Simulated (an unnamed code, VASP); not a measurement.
# Cross-check of ZrN (ZrN strained to the junction's net) between VASP and the unnamed code

One calculation is typed for both programs; each brings its own data sets. How far apart do they land? The cell is generated by rule, not measured, and may not be a known phase. The structure shown is the end of the unnamed-code relaxation below.

Method: plane waves, with VASP 6.6.1 beside it; PBE with D3(BJ), in the unnamed code.

## 1. Set-up

It takes space group R-3m (No. 166, trigonal). The conventional cell has a = 3.253 Å, b = 3.253 Å, c = 7.836 Å, α = 90.00°, β = 90.00°, γ = 120.00°. Nearest to Zr lie 6 N at 2.29 Å. N has 6 Zr at 2.29 Å nearest. Farther neighbours and most contacts between anions are not listed.

## 2. The unnamed code: relaxation, PBE with D3(BJ)

The unnamed code runs on its default PAW (the set named soft_2) files.

This run makes the geometry at which the two programs are then compared.

Contents of input.yaml:

```yaml
crystal:
  lattice:
    - [3.253, 0.0, 0.0]
    - [-1.6265, 2.8171806385, 0.0]
    - [0.0, 0.0, 7.9669042219]
  atoms:
    - { symbol: Zr, position: [0.0, 0.0, 0.0] }
    - { symbol: "N", position: [0.3333333333, 0.6666666667, 0.1666666667] }
    - { symbol: Zr, position: [0.6666666667, 0.3333333333, 0.3333333333] }
    - { symbol: "N", position: [0.0, 0.0, 0.5] }
    - { symbol: Zr, position: [0.3333333333, 0.6666666667, 0.6666666667] }
    - { symbol: "N", position: [0.6666666667, 0.3333333333, 0.8333333333] }
kpoints:
  mp_grid: { grid: [12, 12, 4] }
scf:
  occupations: { method: fermi_dirac, width: 0.1 }
  max_iter: 150
hamiltonian:
  xc: pbe
  dispersion: d3bj
relax:
  f_tol: 0.01
  max_steps: 40
  cell: { fix: [a, b, angles] }
```

The run is started by

```sh
> dft run input.yaml --threads 4 --pin off --max-ram 10240MiB --backend cpu --events-out ev --progress --plain --runs-dir out
```

Numbers of over 12 decimals in the logs are rounded to 6 here.

Log:

```text
Engine: dft, aarch64-unknown-linux-gnu
Pseudopotentials: kind: paw
Pseudopotential: Zr, paw, valence charge 12, recommended cutoff 420 eV (normal), Zr.paw
Pseudopotential: N, paw, valence charge 5, recommended cutoff 420 eV (normal), N.paw
Functional definition: PBE
  parameter kappa = 0.804
  parameter beta = 0.066725
  exchange = pbe_x(kappa = kappa, mu = beta*pi^2/3)
  correlation = pbe_c(beta = beta)
Crystal: 6 atoms, lattice volume = 73.011 Å³
Basis set: ecut = 420 eV, 1515 PW (Γ), exchange–correlation on 48×48×108 points (8 copies of the dense FFT grid, shifted against one another)
Bands: 32, of which v1, the nominal top of the filled ones, is band 26 counted from 1 (25 counted from 0)
Symmetry: 36 space group operations
Space group: R-3m (ITA 166), of the structure as read, at distance tolerance 4.2e-5 Å
k-points: 69 of 576
Non-local potential: Zr, projectors of the file, l = 0: 3, l = 1: 2, l = 2: 2, l = 3: 2
Non-local potential: N, projectors of the file, l = 0: 2, l = 1: 2, l = 2: 1
PAW form: soft (Blöchl's): semilocal exchange-correlation on the pseudo side does not see the compensation charge
PAW one-centre angular grid: Zr, 590 points (default); XC on 64 Gauss nodes
PAW one-centre angular grid: N, 110 points (default); XC on 64 Gauss nodes
Initial density: superposition of atomic densities (neutral atoms: chi_scale 0, normalization atom), corrected by the library's trained network
Initial wavefunctions: pseudopotential atomic-orbital guess
Functional: x = pbe(κ = 0.804, μ = 0.219515), c = pbe(β = 0.066725)
SCF iter   1: F=—  HF=-13716.500227 eV  |F-HF|=—  |Δ(HF+E_count)|=         —  Δρ=1.22e-3  dr2=1.19e-3  ethr=1.77e-3  ⟨swp⟩=4.6  Hψ=8368  notcnv=0
preconditioner: auto → Kerker (q_TF=auto, 2.570 Å⁻¹)  [metal: Δε(μ)=0.037 eV  Ē_g=17.380 eV  σ=0.100 eV  W_gap=0.09  n_scr=24 (ndim 8)  ℏωp=29.2 eV  f_vac=0.000  D(μ)=1.88/eV (n_scr^D=4)]
SCF iter   2: F=—  HF=-13716.498041 eV  |F-HF|=—  |Δ(HF+E_count)|=   2.19e-3  Δρ=4.34e-4  dr2=8.00e-5  ethr=2.34e-6  ⟨swp⟩=2.0  Hψ=4514  notcnv=0
SCF iter   3: F=—  HF=-13716.498103 eV  |F-HF|=—  |Δ(HF+E_count)|=   6.26e-5  Δρ=2.21e-4  dr2=2.21e-5  ethr=1.57e-7  ⟨swp⟩=2.1  Hψ=3201  notcnv=0
SCF iter   4: F=—  HF=-13716.498118 eV  |F-HF|=—  |Δ(HF+E_count)|=   1.45e-5  Δρ=3.71e-5  dr2=5.25e-7  ethr=4.34e-8  ⟨swp⟩=2.0  Hψ=3736  notcnv=0
SCF iter   5: F=—  HF=-13716.498118 eV  |F-HF|=—  |Δ(HF+E_count)|=   2.63e-7  Δρ=1.13e-5  dr2=1.02e-7  ethr=1.03e-9  ⟨swp⟩=2.0  Hψ=3887  notcnv=0
SCF iter   6: F=-13716.498118 eV  HF=-13716.498118 eV  |F-HF|=3.38e-10  |Δ(HF+E_count)|=   1.07e-8  Δρ=2.47e-6  dr2=2.98e-9  ethr=1.96e-10  ⟨swp⟩=3.7  Hψ=6163  notcnv=0
SCF 1 converged in 6 iterations: F = -13716.498118 eV  dr2 = 2.98e-9
  greatest PAW one-centre occupation: 0.995 electrons in one spin orbital (limit 2), on the Zr atom at site 4 (counted from 0), in its partial waves of l = 0
relax step   1: F+E_penalty+E_count = -13716.49811815 eV  Δ(F+E_penalty+E_count) = +0.000e0 eV  max|allowed force component| = 8.249e-27 eV/Å  Δτ_max = 0.0000 Å  P = -6.647 GPa  Ω = 73.011 Å³  fix = [a, b, alpha, beta, gamma]  reactions: a -6.628, b -6.628 GPa  (6 SCF iters, dr2 threshold 1.00e-7 eV, accepted)
[...]
relax step   3: F+E_penalty+E_count = -13716.52558817 eV  Δ(F+E_penalty+E_count) = -2.747e-2 eV  max|allowed force component| = 6.176e-29 eV/Å  Δτ_max = 0.0000 Å  P = -2.795 GPa  Ω = 71.870 Å³  energy of the carried Pulay correction = +2.599e-3 eV  fix = [a, b, alpha, beta, gamma]  reactions: a -4.076, b -4.076 GPa  (7 SCF iters, accepted)
[...]
relax step   4: F+E_penalty+E_count = -13716.52571253 eV  Δ(F+E_penalty+E_count) = -1.244e-4 eV  max|allowed force component| = 2.890e-27 eV/Å  Δτ_max = 0.0000 Å  P = -2.650 GPa  Ω = 71.829 Å³  energy of the carried Pulay correction = +2.694e-3 eV  fix = [a, b, alpha, beta, gamma]  reactions: a -3.978, b -3.978 GPa  (3 SCF iters, dr2 threshold 1.37e-7 eV, accepted)
[...]
relax step   5: F+E_penalty+E_count = -13716.52336883 eV  Δ(F+E_penalty+E_count) = +2.344e-3 eV  max|allowed force component| = 1.405e-28 eV/Å  Δτ_max = 0.0000 Å  P = -2.701 GPa  Ω = 71.829 Å³  fix = [a, b, alpha, beta, gamma]  reactions: a -4.008, b -4.008 GPa  stress off target by 8.50e-2 GPa on what of the cell is left free  SCF on the basis re-selected at this cell (its energy is not comparable with the rows above)  (5 SCF iters)
[...]
relax step   6: F+E_penalty+E_count = -13716.52340663 eV  Δ(F+E_penalty+E_count) = -3.780e-5 eV  max|allowed force component| = 8.146e-27 eV/Å  Δτ_max = 0.0000 Å  P = -2.649 GPa  Ω = 71.814 Å³  energy of the carried Pulay correction = +3.395e-5 eV  fix = [a, b, alpha, beta, gamma]  reactions: a -3.974, b -3.974 GPa  (3 SCF iters, dr2 threshold 1.81e-8 eV, accepted)
[...]
relax step   7: F+E_penalty+E_count = -13716.52338671 eV  Δ(F+E_penalty+E_count) = +1.993e-5 eV  max|allowed force component| = 2.431e-28 eV/Å  Δτ_max = 0.0000 Å  P = -2.650 GPa  Ω = 71.814 Å³  fix = [a, b, alpha, beta, gamma]  reactions: a -3.974, b -3.974 GPa  stress off target by 5.91e-4 GPa on what of the cell is left free  SCF on the basis re-selected at this cell (its energy is not comparable with the rows above)  (4 SCF iters)
basis re-selected at this cell: Δ(F+E_penalty+E_count) = +1.993e-5 eV, ΔP = -0.000 GPa vs the last step (what re-selecting the basis moved, of the pressure what is left beyond the Pulay correction that the steps carried, after the strain that the cell walked since its last selection, with what the two solves' SCF thresholds leave and, on support functions, any second-order correction that the steps lacked; it is no m [...]
SCF converged after 4 iterations
Free energy (F): -13716.523387 eV
Harris-Foulkes:  -13716.523387 eV  (|F-HF|=2.36e-11)
Internal energy: -13716.462650 eV  (E = F + TS)
E sigma→0 (E₀):  -13716.493018 eV
Entropy (-TS):   -0.060736 eV (-10.123 meV/atom)
Fermi energy:    17.801545 eV
--- Per-component energies (eV) ---
  E_band       = -71.646595
  E_kinetic    = 1404.310436
  E_local      = -1857.141683  (includes V_loc(G=0)·N_el)
  E_nonlocal   = 369.566050
  E_hartree    = 559.805664
  E_xc         = -673.340603
  E_vxc        = -812.964973  (∫ρ·V_xc dr)
  E_paw        = -9241.413446  (= ΣΔE_a)
  E_vpaw       = -295.028089  (= ΣTr[D̂ρ^β])
  E_aug_tail   = 0.000352  (compensation charges beyond the density's cutoff)
  E_ewald      = -4275.675098
  E_disp       = -2.574321  (pairwise vdW)
  E_smearing   = -0.060736  (= −TS)
  E_closure    = -0.000000  (closes the sum)
  Σ components = -13716.523387   (vs F -13716.523387, Δ=0.00e0)
--- Forces (eV/Å), atoms counted from 1 ---
  atom   1  Zr     0.00000000    -0.00000000    -0.00000000
  atom   2  N      0.00000000     0.00000000     0.00000000
  atom   3  Zr    -0.00000000     0.00000000     0.00000000
  atom   4  N     -0.00000000     0.00000000     0.00000000
  atom   5  Zr     0.00000000     0.00000000     0.00000000
  atom   6  N      0.00000000    -0.00000000     0.00000000
  max |Σ_I F_I| component: 2.01e-28 eV/Å
--- Stress (GPa, compression-positive) ---
       -3.974149      -0.000000       0.000000
       -0.000000      -3.974149       0.000000
        0.000000       0.000000      -0.000591
  P = ⅓ Tr σ = -2.6496 GPa (-26.496 kbar)
--- Relaxed structure (5 steps of the walk, 4 accepted, 2 SCFs on fresh bases) ---
  F+E_penalty+E_count = -13716.52338671 eV   max|allowed force component| = 2.431e-28 eV/Å   (the final SCF, on the basis selected at the relaxed cell)
  cell:  # Å, volume = 71.8139 Å³
    - [3.253000, 0, 0]
    - [-1.626500, 2.817181, 0]
    - [0, 0, 7.836275]
  atoms:
    - { symbol: Zr, position: [0, 0, 0] }
    - { symbol: N, position: [0.333333, 0.666667, 0.166667] }
    - { symbol: Zr, position: [0.666667, 0.333333, 0.333333] }
    - { symbol: N, position: [0, 0, 0.500000] }
    - { symbol: Zr, position: [0.333333, 0.666667, 0.666667] }
    - { symbol: N, position: [0.666667, 0.333333, 0.833333] }
```

Elapsed: 10 s, on 4 threads of Arm Neoverse V2, shared host; peak memory 0.41 GiB.

## 3. VASP: single point, PBE with D3(BJ)

The same cell, functional, mesh and smearing now go to VASP, with its own data sets.

Lines of VASP's logs that name or quote its potential files are left out.

Contents of INCAR:

```
SYSTEM = ZrN
PREC = Accurate
ENCUT = 600
EDIFF = 1E-06
NELM = 120
ISMEAR = -1
SIGMA = 0.1
LREAL = .FALSE.
ALGO = Normal
GGA = PE
IVDW = 12
NBANDS = 31
LASPH = .TRUE.
LORBIT = 11
LWAVE = .FALSE.
LCHARG = .FALSE.
ISIF = 2
GGA_COMPAT = .FALSE.
KPAR = 2
```

Contents of POSCAR:

```
ZrN
1.0
    3.2530000000      0.0000000000      0.0000000000
   -1.6265000000      2.8171806385      0.0000000000
    0.0000000000      0.0000000000      7.8362753398
Zr N
3 3
Direct
    0.0000000000      0.0000000000      0.0000000000
    0.6666666667      0.3333333333      0.3333333333
    0.3333333333      0.6666666667      0.6666666667
    0.3333333333      0.6666666667      0.1666666667
    0.0000000000      0.0000000000      0.5000000000
    0.6666666667      0.3333333333      0.8333333333
```

Contents of KPOINTS:

```
Automatic mesh
0
Gamma
12 12 4
0 0 0
```

Potentials, in the order of the species: Zr_sv and N (PBE family, release 64).

The run is started by

```sh
> mpirun -np 2 vasp_std
```

Log:

```text
[banner, memory and clock lines left out]
running    2 mpi-ranks, on    1 nodes
 distrk:  each k-point on    1 cores,    2 groups
 distr:  one band on    1 cores,    1 groups

 POSCAR found type information on POSCAR ZrN
 POSCAR found :  2 types and       6 ions
 LDA part: xc-table for (Slater+PW92), standard interpolation
 POSCAR, INCAR and KPOINTS ok, starting setup
 FFT: planning ... GRIDC
 FFT: planning ... GRID_SOFT
 FFT: planning ... GRID
 WAVECAR not read
 entering main loop
       N       E                     dE             d eps       ncg     rms          rms(c)
DAV:   1     0.541931100941E+03    0.54193E+03   -0.30686E+04  4278   0.187E+03
DAV:   2    -0.247931118741E+02   -0.56672E+03   -0.55245E+03  5123   0.503E+02
DAV:   3    -0.692777660666E+02   -0.44485E+02   -0.44119E+02  6724   0.126E+02
DAV:   4    -0.714714329148E+02   -0.21937E+01   -0.21903E+01  6354   0.238E+01
DAV:   5    -0.715220602480E+02   -0.50627E-01   -0.50618E-01  5970   0.360E+00    0.382E+01
DAV:   6    -0.612024013749E+02    0.10320E+02   -0.64455E+01  4959   0.405E+01    0.163E+01
DAV:   7    -0.611637387238E+02    0.38663E-01   -0.57384E+00  6765   0.109E+01    0.936E+00
DAV:   8    -0.611429477358E+02    0.20791E-01   -0.33647E-01  5147   0.384E+00    0.961E-01
DAV:   9    -0.611325529320E+02    0.10395E-01   -0.13146E-01  5967   0.150E+00    0.664E-01
DAV:  10    -0.611319338293E+02    0.61910E-03   -0.16815E-02  5390   0.865E-01    0.164E-01
DAV:  11    -0.611320119815E+02   -0.78152E-04   -0.63233E-04  6510   0.191E-01    0.448E-02
DAV:  12    -0.611319885918E+02    0.23390E-04   -0.49876E-05  5772   0.419E-02    0.114E-02
DAV:  13    -0.611319888668E+02   -0.27507E-06   -0.23554E-06  4150   0.108E-02
   1 F= -.63705542E+02 E0= -.63675192E+02  d E =-.607003E-01
```

From OUTCAR (step 3):

```text
ion  position               nearest neighbor table
   1  0.000  0.000  0.000-   4 2.29   6 2.29   4 2.29   6 2.29   6 2.29   4 2.29   2 3.22   3 3.22
                             3 3.22   2 3.22   3 3.22   2 3.22
   2  0.667  0.333  0.333-   4 2.29   4 2.29   5 2.29   4 2.29   5 2.29   5 2.29   1 3.22   1 3.22
                             1 3.22   3 3.22   3 3.22   3 3.22
   3  0.333  0.667  0.667-   6 2.29   6 2.29   5 2.29   6 2.29   5 2.29   5 2.29   1 3.22   1 3.22
                             1 3.22   2 3.22   2 3.22   2 3.22
   4  0.333  0.667  0.167-   2 2.29   2 2.29   1 2.29   2 2.29   1 2.29   1 2.29
   5  0.000  0.000  0.500-   2 2.29   3 2.29   3 2.29   2 2.29   2 2.29   3 2.29
   6  0.667  0.333  0.833-   3 2.29   3 2.29   1 2.29   3 2.29   1 2.29   1 2.29

  LATTYP: Found a hexagonal cell.
 ALAT       =     3.2530000000
 C/A-ratio  =     2.4089380079

 Subroutine GETGRP returns: Found 12 space group operations
 (whereof 12 operations were pure point group operations)

The static configuration has the point symmetry D_3d.

 Found     69 irreducible k-points:

   k-points           NKPTS =     69   k-points in BZ     NKDIM =     69   number of bands    NBANDS=     31

   dimension x,y,z NGX =    28 NGY =   28 NGZ =   64
   dimension x,y,z NGXF=    56 NGYF=   56 NGZF=  128

   ENCUT  =  600.0 eV  44.10 Ry    6.64 a.u.   6.50  6.50 15.65*2*pi/ulx,y,z

   NELECT =      51.0000    total number of electrons

 k-points in reciprocal lattice and weights: Automatic mesh
   0.00000000  0.00000000  0.00000000       0.002
   0.08333333 -0.00000000  0.00000000       0.010
   0.16666667  0.00000000  0.00000000       0.010
   0.25000000 -0.00000000  0.00000000       0.010
   0.33333333  0.00000000  0.00000000       0.010
   0.41666667 -0.00000000  0.00000000       0.010
   0.50000000 -0.00000000  0.00000000       0.005
   0.08333333  0.08333333  0.00000000       0.010
   0.16666667  0.08333333  0.00000000       0.021
[...]
0.33333333  0.25000000  0.50000000       0.021
   0.33333333  0.33333333  0.50000000       0.003

 average (electrostatic) potential at core
       1 -72.2270       2 -72.2270       3 -72.2270       4 -57.4867       5 -57.4867
       6 -57.4867

 E-fermi :  12.0513

 k-point     1 :       0.0000    0.0000    0.0000
  band No.  band energies     occupation
    ...
     23       9.3614      2.00000
     24       9.4421      2.00000
     25      11.5725      1.98348
     26      11.5725      1.98348
     27      11.8028      1.84622
     28      13.4335      0.00000
     29      13.4335      0.00000
     30      13.6570      0.00000
     31      13.6575      0.00000

 k-point     2 :       0.0833   -0.0000    0.0000
  band No.  band energies     occupation
    ...
     23       9.0822      2.00000
     24       9.1118      2.00000
     25      11.6319      1.97028
     26      11.8704      1.71837
     27      12.0386      1.06338
     28      12.6135      0.00721
     29      13.1659      0.00003
     30      13.6773      0.00000
     31      13.9210      0.00000

 k-point     3 :       0.1667    0.0000    0.0000
  band No.  band energies     occupation
    ...
     22       7.5987      2.00000
     23       8.4301      2.00000
     24       8.5160      2.00000
     25      11.5318      1.98897
     26      11.6638      1.95932
     27      12.5469      0.01399
     28      12.6481      0.00510
     29      13.2631      0.00001
     30      13.5888      0.00000
     31      14.6283      0.00000

 Edisp (eV)   -2.57355

  Total      -1.71005    -1.71005     0.06884     0.00000     0.00000    -0.00000
  in kB     -38.15141   -38.15141     1.53576     0.00000     0.00000    -0.00000
  external pressure =      -24.92 kB  Pullay stress =        0.00 kB

  energy-cutoff  :      600.00
  volume of cell :       71.81
      direct lattice vectors                 reciprocal lattice vectors
     3.253000000  0.000000000  0.000000000     0.307408546  0.177482407  0.000000000
    -1.626500000  2.817180639  0.000000000     0.000000000  0.354964814  0.000000000
     0.000000000  0.000000000  7.836275340     0.000000000  0.000000000  0.127611647

 POSITION                                       TOTAL-FORCE (eV/Angst)
 -----------------------------------------------------------------------------------
      0.00000      0.00000      0.00000        -0.000000     -0.000000     -0.000000
      1.62650      0.93906      2.61209        -0.000000      0.000000     -0.000000
     -0.00000      1.87812      5.22418         0.000000     -0.000000     -0.000000
     -0.00000      1.87812      1.30605         0.000000     -0.000000     -0.000000
      0.00000      0.00000      3.91814        -0.000000     -0.000000     -0.000000
      1.62650      0.93906      6.53023         0.000000     -0.000000      0.000000
 -----------------------------------------------------------------------------------
    total drift:                               -0.000000      0.000000      0.000000

  FREE ENERGIE OF THE ION-ELECTRON SYSTEM (eV)
  ---------------------------------------------------
  free  energy   TOTEN  =       -63.7055423474 eV

  energy  without entropy=      -63.6448420009  energy(sigma->0) =      -63.67519217

 total charge
# of ion       s       p       d       tot
------------------------------------------
    1        2.162   6.033   1.680   9.875
    2        2.162   6.033   1.680   9.875
    3        2.162   6.033   1.680   9.875
    4        1.240   2.471   0.000   3.711
    5        1.240   2.471   0.000   3.711
    6        1.240   2.471   0.000   3.711
--------------------------------------------------
tot         10.205  25.512   5.041  40.758

[... 3 further parts left out ...]
```

This run has no spin polarisation. Its electron count is odd, so without a moment it is a metal by construction.

## 4. Differences

Known differences besides the potentials themselves: the cutoff is 420 eV in the unnamed code and 600 eV in VASP; the unnamed code's pressure holds a Pulay correction, VASP's none. Total energies have different zeros and are not compared.

The two programs side by side:

```csv
quantity,unnamed code,VASP,difference
pressure (GPa),-2.65,-2.49,-0.16
```

## 5. Summary of results

| Property | Result |
| --- | --- |
| difference in pressure (single point, PBE with D3(BJ)) | -0.16 GPa |

In words: The difference in pressure is -0.16 GPa (single point, PBE with D3(BJ)), within the 1 GPa picked in this series as the mark of a large difference. How closely two codes agree says nothing of how well the functional describes the real material.

[Lines on the potential files, build, host, timing and source positions are cut from VASP's logs without a mark.]

[Logs are printed without paths, hosts, clocks, repeated set-up lines and the standing remarks that a program may print on its own settings, such as how far it seeks lower states.]

[Hosts, paths, dates, database ids (printed as entryN), source tags and the programs' standing remarks are cut or masked in the printed files.]

[VASP runs that did not converge can be left out without a line of their own.]
